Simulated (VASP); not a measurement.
Level of theory: revPBE GGA, VASP's PBE PAW potentials (set 64) (plane waves; VASP).

VASP ran on this input.

POSCAR:
```
TiN
1
    0.0000000000     2.1341552619     2.1341552619
    2.1341552619     0.0000000000     2.1341552619
    2.1341552619     2.1341552619     0.0000000000
Ti N
1 1
Direct
  0.0000000000   0.0000000000   0.0000000000
  0.5000000000   0.5000000000   0.5000000000
```

**KPOINTS**
```
Automatic mesh
0
Gamma
16 16 16
```

### INCAR
```
SYSTEM = TiN
PREC = Accurate
ENCUT = 520
EDIFF = 1E-7
NELM = 100
ALGO = Normal
LREAL = .FALSE.
LASPH = .TRUE.
ISMEAR = -5
GGA = RE
LMAXMIX = 4
LWAVE = .FALSE.
LCHARG = .TRUE.
LORBIT = 11
NEDOS = 601
ISIF = 2
```

POTCAR, in this order: Ti_sv N (PBE.64 set). Program: vasp_std.

Output of the run:

File OUTCAR:
```
 ion  position               nearest neighbor table
   1  0.000  0.000  0.000-   2 2.13   2 2.13   2 2.13   2 2.13   2 2.13   2 2.13
   2  0.500  0.500  0.500-   1 2.13   1 2.13   1 2.13   1 2.13   1 2.13   1 2.13
  LATTYP: Found a face centered cubic cell.
 ALAT       =     4.2683105238
 Subroutine PRICEL returns:
 Original cell was already a primitive cell.
 Subroutine GETGRP returns: Found 48 space group operations
The static configuration has the point symmetry O_h .
The dynamic configuration has the point symmetry O_h .
 Subroutine INISYM returns: Found 48 space group operations
 Subroutine IBZKPT returns following result:
 Found    145 irreducible k-points:

 Following reciprocal coordinates:
            Coordinates               Weight
  0.000000  0.000000  0.000000      1.000000
  0.062500  0.000000  0.000000      8.000000
  0.125000  0.000000  0.000000      8.000000
  0.187500  0.000000  0.000000      8.000000
  0.250000  0.000000  0.000000      8.000000
  0.312500  0.000000  0.000000      8.000000
  0.375000  0.000000  0.000000      8.000000
  0.437500  0.000000  0.000000      8.000000
  0.500000  0.000000  0.000000      4.000000
  0.062500  0.062500  0.000000      6.000000
  0.125000  0.062500  0.000000     24.000000
  0.187500  0.062500  0.000000     24.000000
  0.250000  0.062500  0.000000     24.000000
  0.312500  0.062500  0.000000     24.000000
  0.375000  0.062500  0.000000     24.000000
  0.437500  0.062500  0.000000     24.000000
  0.500000  0.062500  0.000000     24.000000
 -0.437500  0.062500  0.000000     24.000000
 -0.375000  0.062500  0.000000     24.000000
 -0.312500  0.062500  0.000000     24.000000
 -0.250000  0.062500  0.000000     24.000000
 -0.187500  0.062500  0.000000     24.000000
 -0.125000  0.062500  0.000000     24.000000
 -0.062500  0.062500  0.000000     12.000000
...
```

OSZICAR:
```
       N       E                     dE             d eps       ncg     rms          rms(c)
DAV:   1     0.142836918391E+03    0.14284E+03   -0.89200E+03  3480   0.166E+03
DAV:   2    -0.108132194061E+02   -0.15365E+03   -0.14775E+03  3640   0.420E+02
DAV:   3    -0.233450203338E+02   -0.12532E+02   -0.12264E+02  4272   0.118E+02
DAV:   4    -0.239781081888E+02   -0.63309E+00   -0.63163E+00  4900   0.253E+01
DAV:   5    -0.239936179686E+02   -0.15510E-01   -0.15508E-01  4440   0.356E+00    0.179E+01
DAV:   6    -0.191583608652E+02    0.48353E+01   -0.31800E+01  4276   0.704E+01    0.660E+00
DAV:   7    -0.188779665230E+02    0.28039E+00   -0.34354E+00  4140   0.235E+01    0.463E+00
DAV:   8    -0.189317251439E+02   -0.53759E-01   -0.10177E+00  3836   0.146E+01    0.315E+00
DAV:   9    -0.188530640544E+02    0.78661E-01   -0.21312E-01  3852   0.700E+00    0.110E+00
DAV:  10    -0.188485873078E+02    0.44767E-02   -0.66923E-02  3868   0.381E+00    0.449E-01
DAV:  11    -0.188475330571E+02    0.10543E-02   -0.58952E-03  4068   0.101E+00    0.139E-01
DAV:  12    -0.188474116810E+02    0.12138E-03   -0.10945E-03  4632   0.523E-01    0.426E-02
DAV:  13    -0.188474124315E+02   -0.75048E-06   -0.19037E-04  4388   0.198E-01    0.164E-02
DAV:  14    -0.188474094574E+02    0.29741E-05   -0.97944E-06  4092   0.433E-02    0.360E-03
DAV:  15    -0.188474082906E+02    0.11667E-05   -0.15900E-06  4704   0.154E-02    0.184E-03
DAV:  16    -0.188474083808E+02   -0.90187E-07   -0.65025E-08  1964   0.318E-03
   1 F= -.18847408E+02 E0= -.18847408E+02  d E =0.000000E+00
```

**OUTCAR**
```
------------------------ aborting loop because EDIFF is reached ----------------------------------------
  FORCE on cell =-STRESS in cart. coord.  units (eV):
  Direction    XX          YY          ZZ          XY          YZ          ZX
  --------------------------------------------------------------------------------------
  Total        0.0131725      0.0131725      0.0131725      0.0000000      0.0000000     -0.0000000
  in kB        1.0856008      1.0856008      1.0856008      0.0000000      0.0000000     -0.0000000
  external PRESSURE =       1.0856008 kB  Pullay stress =       0.0000000 kB
  volume of cell :       19.44
      direct lattice vectors                 reciprocal lattice vectors
     0.000000000  2.134155262  2.134155262    -0.234284735  0.234284735  0.234284735
     2.134155262  0.000000000  2.134155262     0.234284735 -0.234284735  0.234284735
     2.134155262  2.134155262  0.000000000     0.234284735  0.234284735 -0.234284735
 POSITION                                       TOTAL-FORCE (eV/Angst)
 -----------------------------------------------------------------------------------
      0.00000      0.00000      0.00000         0.000000     -0.000000      0.000000
      2.13416      2.13416      2.13416        -0.000000      0.000000     -0.000000
 -----------------------------------------------------------------------------------
    total drift:                                0.000000     -0.000000     -0.000000
  FREE ENERGIE OF THE ION-ELECTRON SYSTEM (eV)
  ---------------------------------------------------
  free  energy   TOTEN  =       -18.8474083808 eV

  energy  without entropy=      -18.8474083808  energy(sigma->0) =      -18.84740838

 total charge

# of ion       s       p       d       tot
------------------------------------------
    1        2.178   6.217   1.944  10.339
    2        1.250   2.497   0.000   3.746
--------------------------------------------------
tot          3.428   8.714   1.944  14.085
```
(Selected blocks of OUTCAR.)

For a metal the tetrahedron method with Blöchl corrections gives inexact stress and forces.

The compound is TiN in the rock salt structure. It was relaxed first. The electron count is odd and the run is not spin-polarised, which forces a metal.
